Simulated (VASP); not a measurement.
```
CELL_PARAMETERS angstrom
      1.81353    -3.14112     0.00000
      1.81353     3.14112     0.00000
      0.00000     0.00000     5.43751
ATOMIC_POSITIONS crystal
  Mn 0.00000 0.00000 0.50000
  Mn 0.00000 0.00000 0.00000
  As 0.33333 0.66667 0.25000
  As 0.66667 0.33333 0.75000
```
Starting moments (μB, in the order of the record's atoms Mn Mn As As): 2.7 2.7 -0.1 -0.1.

The numbers are results of rev-vdW-DF2, VASP's PBE PAW potentials (set 64) (plane waves; VASP), not measurements. Run with 520 eV cut-off, Gaussian smearing of 0.050 eV, potentials Mn_pv As.

Problem. Give the spin-up energies of bands 11 to 24 at the high-symmetry points, in eV from the Fermi level.

Solution. 
| band | Γ | M | K | A | L | H |
|---|---|---|---|---|---|---|
| 11 | -4.30 | -4.18 | -5.18 | -3.52 | -3.57 | -4.86 |
| 12 | -3.37 | -4.02 | -3.85 | -3.52 | -3.57 | -4.86 |
| 13 | -2.75 | -3.52 | -3.85 | -3.52 | -3.40 | -3.51 |
| 14 | -2.75 | -3.46 | -2.69 | -3.52 | -3.40 | -3.51 |
| 15 | -2.43 | -2.25 | -2.42 | -2.25 | -2.22 | -2.21 |
| 16 | -2.43 | -2.03 | -1.90 | -2.25 | -2.22 | -2.21 |
| 17 | -1.35 | -1.81 | -1.90 | -2.25 | -1.90 | -1.85 |
| 18 | -1.35 | -1.80 | -1.56 | -2.25 | -1.90 | -1.85 |
| 19 | 0.24 | -1.68 | -1.56 | -0.58 | -1.56 | -1.07 |
| 20 | 0.67 | -1.40 | -1.25 | -0.58 | -1.56 | -1.07 |
| 21 | 0.67 | -1.19 | -0.11 | 2.49 | 0.82 | -1.07 |
| 22 | 1.91 | 0.08 | -0.11 | 2.49 | 0.82 | -1.07 |
| 23 | 3.42 | 1.73 | 0.83 | 2.49 | 1.94 | 3.38 |
| 24 | 3.42 | 3.81 | 0.83 | 2.49 | 1.94 | 3.38 |

Problem. Give the spin-down energies of bands 11 to 24 at the high-symmetry points, in eV from the Fermi level.

Solution. 
| band | Γ | M | K | A | L | H |
|---|---|---|---|---|---|---|
| 11 | -3.25 | -3.41 | -4.61 | -2.31 | -2.67 | -4.58 |
| 12 | -1.56 | -3.39 | -3.18 | -2.31 | -2.67 | -4.58 |
| 13 | -0.56 | -3.06 | -3.18 | -2.31 | -2.45 | -2.38 |
| 14 | -0.56 | -2.17 | -2.59 | -2.31 | -2.45 | -2.38 |
| 15 | -0.27 | -1.75 | -0.45 | 0.07 | -0.32 | 0.17 |
| 16 | -0.27 | 0.46 | 0.42 | 0.07 | -0.32 | 0.17 |
| 17 | 0.69 | 0.46 | 0.42 | 0.07 | 0.67 | 0.26 |
| 18 | 0.69 | 0.51 | 0.85 | 0.07 | 0.67 | 0.26 |
| 19 | 1.10 | 0.60 | 0.86 | 0.73 | 0.80 | 1.03 |
| 20 | 1.10 | 1.18 | 0.86 | 0.73 | 0.80 | 1.03 |
| 21 | 1.84 | 1.19 | 1.68 | 3.42 | 2.11 | 1.31 |
| 22 | 2.59 | 2.02 | 1.68 | 3.42 | 2.11 | 1.31 |
| 23 | 4.09 | 3.48 | 2.47 | 3.42 | 3.26 | 4.36 |
| 24 | 4.63 | 4.82 | 2.47 | 3.42 | 3.26 | 4.36 |

It has no gap at this level: it comes out as a metal or semimetal.

The compound is MnAs in the NiAs type structure. It was relaxed first, which changed the volume by -9 %.
